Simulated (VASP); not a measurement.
Level of theory: HSEsol screened hybrid, VASP's PBE PAW potentials (set 64) (plane waves; VASP).

Input for VASP

POSCAR:
```
LiH
1
    0.0000000000     1.9991872349     1.9991872349
    1.9991872349     0.0000000000     1.9991872349
    1.9991872349     1.9991872349     0.0000000000
Li H
1 1
Direct
  0.0000000000   0.0000000000   0.0000000000
  0.5000000000   0.5000000000   0.5000000000
```

INCAR:
```
LCHARG = .False.
NELM = 60
LASPH = .True.
ISIF = 2   ! forces and stress, cell fixed
SIGMA = 0.05   ! width (eV)
ISMEAR = 0   ! Gaussian
LHFCALC = .True.
PRECFOCK = Fast
AEXX = 0.25
EDIFF = 1E-6   ! SCF stop (eV)
SYSTEM = LiH
PREC = Accurate
LWAVE = .False.
LREAL = .False.
HFSCREEN = 0.2   ! 1/Angstrom
ENCUT = 520   ! plane-wave cut-off (eV)
ISYM = 3
ALGO = Normal   ! blocked Davidson
GGA = PS   ! PBEsol
```

File KPOINTS_OPT:
```
named points and PBE's band edges
7
Reciprocal
  0.000000   0.000000   0.000000 1 ! GAMMA
  0.500000   0.000000   0.500000 1 ! X
  0.500000   0.500000   0.500000 1 ! L
  0.500000   0.250000   0.750000 1 ! W
  0.375000   0.375000   0.750000 1 ! K
  0.625000   0.250000   0.625000 1 ! U
  0.464290   0.000000   0.464290 1 ! near an edge
```

**KPOINTS**
```
Automatic mesh
0
Gamma
8 8 8
0 0 0
```

POTCAR, in this order: Li_sv H (PBE.64 set). Program: vasp_std. Read from the step before: WAVECAR.

Task: What does the run give for the energy per atom (σ→0), band gap (over the mesh, the named points and PBE's band edges)?

Result: 
| Item | Value |
|---|---|
| energy per atom (σ→0) | -3.405 eV/atom |
| band gap (over the mesh, the named points and PBE's band edges) | 3.82 eV |

OSZICAR:
```
...
DAV:   1    -0.681061579472E+01   -0.68106E+01   -0.14262E-01   360   0.414E+00    0.189E-01
DAV:   2    -0.681094872328E+01   -0.33293E-03   -0.93451E-04   450   0.407E-01    0.123E-01
DAV:   3    -0.681081511056E+01    0.13361E-03   -0.11527E-04   426   0.500E-02    0.695E-02
DAV:   4    -0.681078613108E+01    0.28979E-04   -0.60552E-05   354   0.362E-02    0.381E-02
DAV:   5    -0.681078139664E+01    0.47344E-05   -0.15610E-05   390   0.188E-02    0.213E-02
DAV:   6    -0.681078067836E+01    0.71827E-06   -0.30001E-06   366   0.804E-03
   1 F= -.68107807E+01 E0= -.68107807E+01  d E =-.169028E-17
       N       E                     dE             ncg
```

The compound is LiH in the rock salt structure. It was relaxed first, which changed the volume by -6 %.
